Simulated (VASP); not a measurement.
# TmBRh3 (P1) in VASP: single point with PBE

Aim: the single point of TmBRh3 with PBE.

Program: VASP 6.6.1. These are calculated values, not measurements. Logs are shortened: lines on timing, memory, paths and dates and some standing lists are left out, and cuts for length are marked.

**1. The cell of the first run**

The typed cell holds 5 atoms: a = 4.087 Å, b = 4.077 Å, c = 4.020 Å, α = 90.24°, β = 89.96°, γ = 89.30°.

**2. Single point, PBE**

File POSCAR:

```
TmBRh3
1.0
    4.0865960000      0.0249090000      0.0015880000
    0.0249090000      4.0770910000     -0.0084980000
    0.0015880000     -0.0084980000      4.0199870000
Rh B Tm
3 1 1
Direct
    0.0135810000      0.5434500000      0.5008860000
    0.4927200000      0.9727410000      0.5014930000
    0.5636260000      0.4884040000      0.0022080000
    0.5246700000      0.5034120000      0.4864890000
    0.0216600000      0.0107590000      0.0104830000
```

File INCAR.step1:

```
ALGO = Normal
EDIFF = 1E-6
ENCUT = 520
GGA = PE
GGA_COMPAT = False
ISIF = 2
ISMEAR = -1
LASPH = True
LCHARG = True
LMAXMIX = 6
LORBIT = 11
LREAL = False
LWAVE = False
NBANDS = 44
NEDOS = 2001
NELM = 200
PREC = Accurate
SIGMA = 0.0134
```

File KPOINTS.step1:

```
Automatic mesh
0
Gamma
  5 5 5
  0.5 0 0
```

File INCAR.step2:

```
ALGO = Normal
EDIFF = 1E-6
ENCUT = 520
GGA = PE
GGA_COMPAT = False
ICHARG = 11
ISIF = 2
ISMEAR = -5
LASPH = True
LCHARG = False
LMAXMIX = 6
LORBIT = 11
LREAL = False
LWAVE = False
NEDOS = 2001
NELM = 200
PREC = Accurate
SIGMA = 0.0134
```

File KPOINTS.step2:

```
k-points
0
Gamma
  8 8 8
```

Potentials or basis: VASP PAW PBE potentials, release 64 (Rh_pv, B, Tm).

On the command line:

```console
cat potpaw_PBE.64/Rh_pv/POTCAR potpaw_PBE.64/B/POTCAR potpaw_PBE.64/Tm/POTCAR > POTCAR
cp INCAR.step1 INCAR
cp KPOINTS.step1 KPOINTS
mpirun -np 1 vasp_std > vasp.out
cp INCAR.step2 INCAR
cp KPOINTS.step2 KPOINTS
mpirun -np 1 vasp_std > vasp.out
```

OUTCAR:

```text
EDIFF = 1E-6
   ENCUT = 520
   GGA = PE
   ICHARG = 11
   ISIF = 2
   ISMEAR = -5
   LASPH = True
   LORBIT = 11
   LREAL = False
   NELM = 200
   PREC = Accurate

 ion  position               nearest neighbor table
   1  0.014  0.543  0.501-   4 2.01   4 2.09   2 2.64   3 2.73   3 2.74   2 2.74   5 2.75   5 2.79
                             5 2.93   5 2.99   3 3.02   2 3.02   3 3.03   2 3.17
   2  0.493  0.973  0.501-   4 1.92   4 2.17   1 2.64   1 2.74   5 2.76   5 2.81   3 2.82   3 2.84
                             3 2.92   3 2.93   5 2.93   5 2.98   1 3.02   1 3.17
   3  0.564  0.488  0.002-   4 1.95   4 2.08   5 2.68   1 2.73   1 2.74   2 2.82   2 2.84   5 2.85
                             2 2.92   2 2.93   5 2.97   1 3.02   1 3.03   5 3.05
   4  0.525  0.503  0.486-   2 1.92   3 1.95   1 2.01   3 2.08   1 2.09   2 2.17
   5  0.022  0.011  0.010-   3 2.68   1 2.75   2 2.76   1 2.79   2 2.81   3 2.85   1 2.93   2 2.93
                             3 2.97   2 2.98   1 2.99   3 3.05

  LATTYP: Found a triclinic cell.
 ALAT       =     7.0554290910
 B/A-ratio  =     0.5792237678
 C/A-ratio  =     0.5697734672
 COS(alpha) =     0.0007707124
 COS(beta)  =     0.5677952479
 COS(gamma) =     0.5867150337

  Lattice vectors:

 A1 = (  -4.1130930000,  -4.0935020000,  -4.0130770000)
 A2 = (  -4.0865960000,  -0.0249090000,  -0.0015880000)
 A3 = (  -0.0015880000,   0.0084980000,  -4.0199870000)

Analysis of symmetry for initial positions (statically):
=====================================================================
 Subroutine PRICEL returns:
 Original cell was already a primitive cell.

 Routine SETGRP: Setting up the symmetry group for a
 triclinic supercell.

 Subroutine GETGRP returns: Found  1 space group operations
 (whereof  1 operations were pure point group operations)
 out of a pool of  2 trial point group operations.

The static configuration has the point symmetry C_1 .

Analysis of symmetry for dynamics (positions and initial velocities):
=====================================================================
 Subroutine PRICEL returns:
 Original cell was already a primitive cell.

 Routine SETGRP: Setting up the symmetry group for a
 triclinic supercell.

 Subroutine GETGRP returns: Found  1 space group operations
 (whereof  1 operations were pure point group operations)
 out of a pool of  2 trial point group operations.

The dynamic configuration has the point symmetry C_1 .

 Subroutine INISYM returns: Found  1 space group operations
 (whereof  1 operations are pure point group operations),
 and found     1 'primitive' translations

----------------------------------------------------------------------------------------

                                     Primitive cell
[... 116 lines left out ...]
   IALGO  =     38    algorithm
   IMIX   =      4    mixing-type and parameters
     AMIX     =   0.40;   BMIX     =  1.00
     AMIX_MAG =   1.60;   BMIX_MAG =  1.00
  volume/ion in A,a.u.               =      13.40        90.40
  Fermi-wavevector in a.u.,A,eV,Ry     =   1.669250  3.154425 37.911218  2.786396
  Thomas-Fermi vector in A             =   2.754956
   LORBIT       =     11    0 simple, 1 ext, 2 COOP (PROOUT), +10 PAW based schemes
   GGA     = PE    functional components
   LHFCALC =     F    Hartree Fock is set to
   AEXX    =    0.0000 exact exchange contribution
   IVDW    =     0    specifies the selected vdW correction
   LEPSILON=     F    determine dielectric tensor
   LRPA    =     F    only Hartree local field effects (RPA)
 non-spin polarized calculation
 Fermi weights with tetrahedron method with Bloechl corrections
  energy-cutoff  :      520.00
  volume of cell :       66.98
 maximum number of plane-waves:      1828

 number of electron      70.9999992 magnetization

 Free energy of the ion-electron system (eV)
  ---------------------------------------------------
  ext. energy  EPLUGINS =         0.00000000
  ---------------------------------------------------
  free energy    TOTEN  =       -34.04928002 eV

  energy without entropy =      -34.04928002  energy(sigma->0) =      -34.04928002

 E-fermi :   8.8515     XC(G=0): -13.3859

 val. band max:        8.9333768127   @ k =   0.5000   0.5000   0.5000
 cond. band min:       8.8393271035   @ k =  -0.1250  -0.1250   0.2500
 fundamental gap:     -0.0940497092
 Fermi energy:         8.8515492481

 k-point     1 :       0.0000    0.0000    0.0000
  band No.  band energies     occupation
      1     -40.2948      2.00000
      2     -37.8050      2.00000
      3     -37.7730      2.00000
      4     -37.7318      2.00000
      5     -37.2658      2.00000
      6     -37.2419      2.00000
[... 1069 lines left out ...]
     41      13.7589      0.00000
     42      14.1170      0.00000

 [... further k-points ...]

------------------------ aborting loop because EDIFF is reached ----------------------------------------

  FORCE on cell =-STRESS in cart. coord.  units (eV):
  Direction    XX          YY          ZZ          XY          YZ          ZX
  --------------------------------------------------------------------------------------
  -------------------------------------------------------------------------------------
  Total        8.7535435      9.8866715     10.2629980      0.1583886     -0.0336023     -0.0548712
  in kB      209.3996138    236.5059571    245.5083259      3.7889247     -0.8038238     -1.3126124
  external PRESSURE =     230.4712989 kB  Pullay stress =       0.0000000 kB

 VOLUME and BASIS-vectors are now :
 -----------------------------------------------------------------------------
  energy-cutoff  :      520.00
  volume of cell :       66.98
      direct lattice vectors                 reciprocal lattice vectors
     4.086596000  0.024909000  0.001588000     0.244711590 -0.001495274 -0.000099828
     0.024909000  4.077091000 -0.008498000    -0.001495274  0.245283134  0.000519104
     0.001588000 -0.008498000  4.019987000    -0.000099828  0.000519104  0.248758160

 POSITION                                       TOTAL-FORCE (eV/Angst)
 -----------------------------------------------------------------------------------
      0.06983      2.21178      2.00896         1.104734     -1.623403      0.283050
      2.03857      3.97397      2.00851         0.782460      3.298729      0.293726
      2.31548      2.00529      0.00562        -1.434838      0.181487     -1.136992
      2.15743      2.06139      1.95223        -0.706703     -2.067660      0.922819
      0.08880      0.04432      0.04208         0.254347      0.210847     -0.362604
 -----------------------------------------------------------------------------------
    total drift:                                0.003155     -0.007884      0.000770

  FREE ENERGIE OF THE ION-ELECTRON SYSTEM (eV)
  ---------------------------------------------------
  free  energy   TOTEN  =       -34.0492800192 eV

  energy  without entropy=      -34.0492800192  energy(sigma->0) =      -34.04928002

 total charge

# of ion       s       p       d       f       tot
--------------------------------------------------
    1        0.421   6.315   7.325   0.000  14.061
    2        0.420   6.316   7.331   0.000  14.068
    3        0.417   6.324   7.326   0.000  14.067
    4        0.787   1.252   0.000   0.000   2.039
    5        2.195   6.066   0.626  12.425  21.312
--------------------------------------------------
tot          4.241  26.273  22.607  12.425  65.546
```

It took 28 min on 1 thread of Intel Xeon 8259CL, shared host; peak memory 0.72 GiB.

What came out:

```
Valence electrons inside the program's atomic spheres : Rh 14.06, 14.07 (each value once); B 2.04; Tm 21.31
```

Caveat: spin-orbit coupling is left out, which moves the levels of the heavy elements; semilocal functionals describe open f shells poorly, which spoils levels, moments and volumes. Spin polarisation is off, so any magnetic state and its effect on volume and gap are missing.
